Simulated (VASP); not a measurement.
Level of theory: LDA (Ceperley-Alder, Perdew-Zunger), VASP's LDA PAW potentials (set 64) (plane waves; VASP).

VASP input:

INCAR:
```
ALGO = Normal
EDIFF = 1E-8
ENCUT = 400
IBRION = 8
ISMEAR = 0
LASPH = .TRUE.
LCHARG = .FALSE.
LEPSILON = .TRUE.
LMAXMIX = 4
LREAL = .FALSE.
LWAVE = .FALSE.
NELM = 100
NSW = 1
PREC = Accurate
SIGMA = 0.01
SYSTEM = CdI2
```

KPOINTS:
```
Automatic mesh
0
Gamma
6 6 4
0 0 0
```

### POSCAR
```
CdI2
1
    2.0833495876    -3.6084676087     0.0000000000
    2.0833495876     3.6084676087     0.0000000000
    0.0000000000     0.0000000000     6.6426940578
Cd I
1 2
Direct
  0.0000000000   0.0000000000   0.0000000000
  0.3333330000   0.6666670000   0.2547151981
  0.6666670000   0.3333330000   0.7452848019
```

POTCAR, in this order: Cd I (LDA.64 set). Program: vasp_std.

Output

### OUTCAR
```


 HEAD OF MICROSCOPIC STATIC DIELECTRIC TENSOR (INDEPENDENT PARTICLE, excluding Hartree and local field effects)
 ------------------------------------------------------
           6.814491     0.000000     0.000000
           0.000000     6.814492    -0.000000
           0.000000     0.000000     6.628193
 ------------------------------------------------------

 MACROSCOPIC STATIC DIELECTRIC TENSOR (including local field effects in DFT)
 ------------------------------------------------------
           6.291515     0.000000     0.000000
           0.000000     6.291516     0.000000
           0.000000     0.000000     5.476993
 ------------------------------------------------------

 PIEZOELECTRIC TENSOR (including local field effects)  for field in x, y, z        (e  Angst)
          XX          YY          ZZ          XY          YZ          ZX
  --------------------------------------------------------------------------------
  x     0.00000     0.00000     0.00000     0.00000     0.00000     0.00000
  y     0.00000     0.00000     0.00000     0.00000     0.00000     0.00000
  z     0.00000     0.00000     0.00000     0.00000     0.00000     0.00000

 PIEZOELECTRIC TENSOR (including local field effects)  for field in x, y, z        (C/m^2)
          XX          YY          ZZ          XY          YZ          ZX
  --------------------------------------------------------------------------------
  x     0.00000     0.00000     0.00000     0.00000     0.00000     0.00000
  y     0.00000     0.00000     0.00000     0.00000     0.00000     0.00000
  z     0.00000     0.00000     0.00000     0.00000     0.00000     0.00000

 BORN EFFECTIVE CHARGES (including local field effects) (in |e|, cummulative output)
 ---------------------------------------------------------------------------------
 ion    1
    1     2.98274     0.00000     0.00000
    2     0.00000     2.98274     0.00000
    3     0.00000     0.00000     1.82774
 ion    2
    1    -1.49137     0.00000     0.00000
    2     0.00000    -1.49137     0.00000
    3     0.00000     0.00000    -0.91387
 ion    3
    1    -1.49137     0.00000     0.00000
    2     0.00000    -1.49137     0.00000
    3     0.00000     0.00000    -0.91387

   1 f  =    4.107972 THz    25.811152 2PiTHz  137.027210 cm-1    16.989201 meV

   2 f  =    3.420179 THz    21.489620 2PiTHz  114.084902 cm-1    14.144719 meV

   3 f  =    2.721231 THz    17.098001 2PiTHz   90.770508 cm-1    11.254104 meV

   4 f  =    2.721231 THz    17.098000 2PiTHz   90.770501 cm-1    11.254103 meV

   5 f  =    1.875593 THz    11.784700 2PiTHz   62.563057 cm-1     7.756827 meV

   6 f  =    1.875593 THz    11.784699 2PiTHz   62.563052 cm-1     7.756826 meV

   7 f/i=    0.001366 THz     0.008580 2PiTHz    0.045550 cm-1     0.005648 meV

   8 f/i=    0.020111 THz     0.126361 2PiTHz    0.670829 cm-1     0.083172 meV

   9 f/i=    0.020111 THz     0.126361 2PiTHz    0.670830 cm-1     0.083172 meV

 MACROSCOPIC STATIC DIELECTRIC TENSOR IONIC CONTRIBUTION
 ------------------------------------------------------
           6.822463     0.000000    -0.000000
           0.000000     6.822464    -0.000000
          -0.000000    -0.000000     1.125102
 ------------------------------------------------------

 ELASTIC MODULI CONTR FROM IONIC RELAXATION (kBar)
 Direction    XX          YY          ZZ          XY          YZ          ZX
 --------------------------------------------------------------------------------
 XX        -130.7199   -128.0182   -210.3870     -0.0000     -4.6791     -0.0000
 YY        -128.0182   -130.7199   -210.3870     -0.0000      4.6791     -0.0000
 ZZ        -210.3870   -210.3870   -342.1428     -0.0000     -0.0000     -0.0000
 XY          -0.0000     -0.0000     -0.0000     -1.3508     -0.0000    -13.5598
 YZ          -4.6791      4.6791     -0.0000     -0.0000    -16.2077     -0.0000
 ZX          -0.0000     -0.0000     -0.0000    -13.5598     -0.0000   -136.1137
 --------------------------------------------------------------------------------

 PIEZOELECTRIC TENSOR IONIC CONTR  for field in x, y, z        (C/m^2)
          XX          YY          ZZ          XY          YZ          ZX
  --------------------------------------------------------------------------------
  x    -0.00000    -0.00000    -0.00000     0.00000    -0.00000     0.00000
  y    -0.00000    -0.00000    -0.00000    -0.00000     0.00000    -0.00000
  z    -0.00000    -0.00000    -0.00000     0.00000     0.00000     0.00000
```
(Selected blocks of OUTCAR.)

The dielectric response may not be converged in the k-mesh; for small gaps it tends to come out too large. Tensors are in the Cartesian frame of the cell as typed.

The compound is CdI2 in the 1T layered structure. It was relaxed first, which changed the volume by -6 %.
